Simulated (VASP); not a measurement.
Level of theory: PBE GGA with D3 dispersion (Becke-Johnson damping), VASP's PBE PAW potentials (set 64) (plane waves; VASP 6.6.1).

A VASP calculation is set up with these files.

### KPOINTS
```
Automatic
0
Gamma
 12 12 1
```

**INCAR**
```
SYSTEM  =  BN bilayer
PREC  =  Normal; ENCUT  =  500; LREAL  =  .False.
LASPH  =  .True.
EDIFF  =  1E-5; NELM  =  100; NELMIN  =  4
ALGO  =  Normal
ISMEAR  =  0; SIGMA  =  0.05
GGA  =  PE; IVDW  =  12
IBRION  =  2; NSW  =  50; ISIF  =  4
EDIFFG  =  -0.03
LWAVE  =  .True.; LCHARG  =  .False.
```

**POSCAR**
```
BN bilayer
1
    2.5056702783     0.0000000000     0.0000000000
   -1.2528351391     2.1699745042     0.0000000000
    0.0000000000     0.0000000000    19.1572269461
B N
2 2
Direct
  0.6666670000   0.3333330000   0.4138640000
  0.3333330000   0.6666670000   0.5861360000
  0.3333330000   0.6666670000   0.4138640000
  0.6666670000   0.3333330000   0.5861360000
```

POTCAR, in this order: B N (PBE.64 set). Program: vasp_std.

The run wrote:

**OSZICAR**
```
       N       E                     dE             d eps       ncg     rms          rms(c)
DAV:   1     0.123111612874E+03    0.12311E+03   -0.66689E+03   464   0.102E+03
DAV:   2    -0.234844108986E+02   -0.14660E+03   -0.13369E+03   740   0.237E+02
DAV:   3    -0.385359635975E+02   -0.15052E+02   -0.14932E+02   600   0.900E+01
DAV:   4    -0.388709371002E+02   -0.33497E+00   -0.33436E+00   580   0.157E+01
DAV:   5    -0.388784146292E+02   -0.74775E-02   -0.74754E-02   604   0.213E+00    0.113E+01
DAV:   6    -0.356299772957E+02    0.32484E+01   -0.81777E+00   556   0.230E+01    0.509E+00
DAV:   7    -0.353193300249E+02    0.31065E+00   -0.64247E-01   588   0.629E+00    0.316E+00
DAV:   8    -0.351867212010E+02    0.13261E+00   -0.37994E-01   572   0.459E+00    0.546E-01
DAV:   9    -0.351801147558E+02    0.66064E-02   -0.23153E-02   552   0.127E+00    0.200E-01
DAV:  10    -0.351755740791E+02    0.45407E-02   -0.34230E-03   584   0.444E-01    0.811E-02
DAV:  11    -0.351737150172E+02    0.18591E-02   -0.24226E-03   568   0.375E-01    0.845E-02
DAV:  12    -0.351740564270E+02   -0.34141E-03   -0.96482E-04   524   0.211E-01    0.216E-02
DAV:  13    -0.351744344886E+02   -0.37806E-03   -0.17451E-04   508   0.955E-02    0.219E-02
DAV:  14    -0.351746383993E+02   -0.20391E-03   -0.38045E-05   536   0.467E-02    0.582E-03
DAV:  15    -0.351748507485E+02   -0.21235E-03   -0.20199E-05   484   0.249E-02    0.369E-03
DAV:  16    -0.351749899545E+02   -0.13921E-03   -0.15225E-05   456   0.196E-02    0.424E-03
DAV:  17    -0.351750588834E+02   -0.68929E-04   -0.33237E-06   384   0.113E-02    0.125E-03
DAV:  18    -0.351750834640E+02   -0.24581E-04   -0.11722E-06   380   0.684E-03    0.884E-04
DAV:  19    -0.351750868599E+02   -0.33959E-05   -0.16030E-07   372   0.291E-03
   1 F= -.35602474E+02 E0= -.35602474E+02  d E =-.356025E+02
       N       E                     dE             d eps       ncg     rms          rms(c)
DAV:   1    -0.351763349071E+02   -0.12514E-02   -0.51616E-02   492   0.208E+00    0.112E-01
DAV:   2    -0.351758821252E+02    0.45278E-03   -0.63680E-04   512   0.233E-01    0.642E-02
DAV:   3    -0.351756249616E+02    0.25716E-03   -0.42283E-04   556   0.157E-01    0.173E-02
DAV:   4    -0.351756226766E+02    0.22850E-05   -0.17416E-05   404   0.405E-02
   2 F= -.35602709E+02 E0= -.35602709E+02  d E =-.234988E-03
```

**OUTCAR**
```
------------------------ aborting loop because EDIFF is reached ----------------------------------------
 Edisp (eV)   -0.42709
  FORCE on cell =-STRESS in cart. coord.  units (eV):
  Direction    XX          YY          ZZ          XY          YZ          ZX
  --------------------------------------------------------------------------------------
  Total       0.01151     0.01151    -0.02742     0.00000     0.00000     0.00000
  in kB       0.17704     0.17704    -0.42177     0.00000     0.00000     0.00000
  external pressure =       -0.02 kB  Pullay stress =        0.00 kB
  volume of cell :      104.16
      direct lattice vectors                 reciprocal lattice vectors
     2.508055519  0.000000000  0.000000000     0.398715257  0.230198319 -0.000000000
    -1.254027760  2.172040186 -0.000000000    -0.000000000  0.460396638  0.000000000
     0.000000000  0.000000000 19.120805985    -0.000000000  0.000000000  0.052299051
  FREE ENERGIE OF THE ION-ELECTRON SYSTEM (eV)
  ---------------------------------------------------
  free  energy   TOTEN  =       -35.6027090573 eV

  energy  without entropy=      -35.6027090573  energy(sigma->0) =      -35.60270906

 reached required accuracy - stopping structural energy minimisation
```
(Selected blocks of OUTCAR.)

**CONTCAR**
```
BN bilayer
   1.00000000000000
     2.5080555191812937    0.0000000000001634    0.0000000000000000
    -1.2540277595404579    2.1720401859738558   -0.0000000000000000
     0.0000000000000000    0.0000000000000000   19.1208059846249121
  B               N
     2     2
Direct
     0.6666669999999968    0.3333330000000032    0.4139037128235169
     0.3333330000000032    0.6666669999999968    0.5860962871764831
     0.3333330000000032    0.6666669999999968    0.4137810180937792
     0.6666669999999968    0.3333330000000032    0.5862189819062208
```

**OUTCAR**
```
 val. band max:       -3.0404115779   @ k =   0.3333   0.3333   0.0000

 cond. band min:       1.4440509773   @ k =   0.5000   0.0000   0.0000


 Fermi energy:        -2.7717945338

 k-point     1 :       0.0000    0.0000    0.0000
  band No.  band energies     occupation
      1     -20.7281      2.00000
      2     -20.5714      2.00000
      3      -8.7680      2.00000
      4      -7.6771      2.00000
      5      -4.3575      2.00000
      6      -4.3575      2.00000
      7      -4.3371      2.00000
      8      -4.3371      2.00000
      9       1.8444      0.00000
     10       2.3927      0.00000
     11       2.9323      0.00000
     12       4.3550      0.00000

 k-point     2 :       0.0833    0.0000    0.0000
  band No.  band energies     occupation
      1     -20.5937      2.00000
      2     -20.4393      2.00000
      3      -8.5855      2.00000
      4      -7.5043      2.00000
      5      -4.9138      2.00000
      6      -4.8962      2.00000
      7      -4.6159      2.00000
      8      -4.5933      2.00000
      9       2.0763      0.00000
     10       2.6064      0.00000
     11       3.1562      0.00000
     12       4.5700      0.00000

 k-point     3 :       0.1667   -0.0000    0.0000
  band No.  band energies     occupation
      1     -20.1977      2.00000
      2     -20.0507      2.00000
      3      -8.0467      2.00000
      4      -7.0007      2.00000
      5      -6.3160      2.00000
      6      -6.2995      2.00000
      7      -5.2446      2.00000
      8      -5.2176      2.00000
      9       2.7353      0.00000
     10       3.2280      0.00000
     11       3.8171      0.00000
     12       5.1894      0.00000

 k-point     4 :       0.2500    0.0000    0.0000
  band No.  band energies     occupation
      1     -19.5671      2.00000
      2     -19.4332      2.00000
      3      -8.1176      2.00000
      4      -8.0873      2.00000
      5      -7.1639      2.00000
      6      -6.1710      2.00000
...
```

The cell is a sheet with vacuum, built from BN (hex).
